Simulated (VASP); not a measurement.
All values below come from PBE0 hybrid, VASP's PBE PAW potentials (set 64) (plane waves; VASP).

A VASP calculation is set up with these files.

File KPOINTS:
```
Regular mesh
0
Gamma
5 5 8
0 0 0
```

### POSCAR
```
SiO2
1
    4.2699990000     0.0000000000     0.0000000000
    0.0000000000     4.2699990000     0.0000000000
    0.0000000000     0.0000000000     2.7169230000
Si O
2 4
Direct
  0.5000000000   0.5000000000   0.5000000000
  0.0000000000   0.0000000000   0.0000000000
  0.6931600000   0.6931600000   0.0000000000
  0.3068400000   0.3068400000   0.0000000000
  0.8068400000   0.1931600000   0.5000000000
  0.1931600000   0.8068400000   0.5000000000
```

### INCAR
```
AEXX = 0.25
ALGO = Normal
EDIFF = 1E-6
ENCUT = 400
GGA = PE
HFRCUT = -1
ISIF = 2
ISMEAR = 0
ISYM = 3
LASPH = .TRUE.
LCHARG = .FALSE.
LHFCALC = .TRUE.
LREAL = .FALSE.
LWAVE = .FALSE.
NELM = 100
PREC = Accurate
PRECFOCK = Fast
SIGMA = 0.01
SYSTEM = SiO2
```

POTCAR, in this order: Si O (PBE.64 set). Program: vasp_std.

Output of the run:

OSZICAR:
```
       N       E                     dE             d eps       ncg     rms          rms(c)
DAV:   1    -0.277719401083E+03   -0.27772E+03   -0.15553E+04  1224   0.123E+03
DAV:   2    -0.457647693051E+03   -0.17993E+03   -0.17354E+03  1600   0.286E+02
DAV:   3    -0.463682219811E+03   -0.60345E+01   -0.60148E+01  1432   0.574E+01
DAV:   4    -0.463731145932E+03   -0.48926E-01   -0.48867E-01  1416   0.583E+00
DAV:   5    -0.660145974466E+02    0.39772E+03   -0.33730E+00  1324   0.164E+01    0.187E+01
DAV:   6    -0.598965297589E+02    0.61181E+01   -0.16841E+01  1296   0.310E+01    0.107E+01
DAV:   7    -0.604578268813E+02   -0.56130E+00   -0.33799E+00  1340   0.125E+01    0.510E+00
DAV:   8    -0.604571645818E+02    0.66230E-03   -0.58246E-02  1404   0.204E+00    0.256E+00
DAV:   9    -0.604283116013E+02    0.28853E-01   -0.69692E-02  1372   0.224E+00    0.120E+00
DAV:  10    -0.604284061254E+02   -0.94524E-04   -0.12833E-02  1384   0.944E-01    0.657E-01
DAV:  11    -0.604277664857E+02    0.63964E-03   -0.39522E-04  1392   0.216E-01    0.390E-01
DAV:  12    -0.604275437429E+02    0.22274E-03   -0.45783E-04  1396   0.172E-01    0.231E-01
DAV:  13    -0.604275509591E+02   -0.72162E-05   -0.11852E-04  1392   0.949E-02    0.140E-01
DAV:  14    -0.604275664720E+02   -0.15513E-04   -0.24824E-05  1384   0.553E-02    0.853E-02
DAV:  15    -0.604275777936E+02   -0.11322E-04   -0.10768E-05  1400   0.380E-02    0.524E-02
DAV:  16    -0.604275845242E+02   -0.67305E-05   -0.41593E-06  1348   0.234E-02    0.328E-02
DAV:  17    -0.604275879493E+02   -0.34252E-05   -0.15839E-06   848   0.144E-02    0.206E-02
DAV:  18    -0.604275895976E+02   -0.16483E-05   -0.81506E-07   728   0.106E-02    0.133E-02
DAV:  19    -0.604275903645E+02   -0.76690E-06   -0.29331E-07   732   0.624E-03
   1 F= -.60427590E+02 E0= -.60427590E+02  d E =-.170882E-48
```

File OUTCAR:
```
------------------------ aborting loop because EDIFF is reached ----------------------------------------
  FORCE on cell =-STRESS in cart. coord.  units (eV):
  Direction    XX          YY          ZZ          XY          YZ          ZX
  --------------------------------------------------------------------------------------
  Total       -7.6564441     -7.6564441     -8.7638837      0.0000000      0.0000000      0.0000000
  in kB     -247.6308922   -247.6308922   -283.4485978      0.0000000      0.0000000      0.0000000
  external PRESSURE =    -259.5701274 kB  Pullay stress =       0.0000000 kB
  volume of cell :       49.54
      direct lattice vectors                 reciprocal lattice vectors
     4.269999000  0.000000000  0.000000000     0.234192092  0.000000000  0.000000000
     0.000000000  4.269999000  0.000000000     0.000000000  0.234192092  0.000000000
     0.000000000  0.000000000  2.716923000     0.000000000  0.000000000  0.368063431
 POSITION                                       TOTAL-FORCE (eV/Angst)
 -----------------------------------------------------------------------------------
      2.13500      2.13500      1.35846         0.000000     -0.000000      0.000000
      0.00000      0.00000      0.00000         0.000000     -0.000000      0.000000
      2.95979      2.95979      0.00000        -0.252848     -0.252848     -0.000000
      1.31021      1.31021      0.00000         0.252848      0.252848      0.000000
      3.44521      0.82479      1.35846         0.252848     -0.252848     -0.000000
      0.82479      3.44521      1.35846        -0.252848      0.252848      0.000000
 -----------------------------------------------------------------------------------
    total drift:                                0.000000      0.000000     -0.000000
  FREE ENERGIE OF THE ION-ELECTRON SYSTEM (eV)
  ---------------------------------------------------
  free  energy   TOTEN  =       -60.4275903645 eV

  energy  without entropy=      -60.4275903645  energy(sigma->0) =      -60.42759036

  exchange ACFDT corr.  =         0.00000000  see jH, gK, PRB 81, 115126
```
(Selected blocks of OUTCAR.)

At this cut-off the stress carries a Pulay error, which pulls relaxed volumes low.

The structure is rutile-type SiO2 (stishovite), based on a computed database's entry; how it stands against other phases isn't given here. The cell was not relaxed at this level and is larger than the equilibrium one, so much of the negative pressure is real tension, not Pulay error.
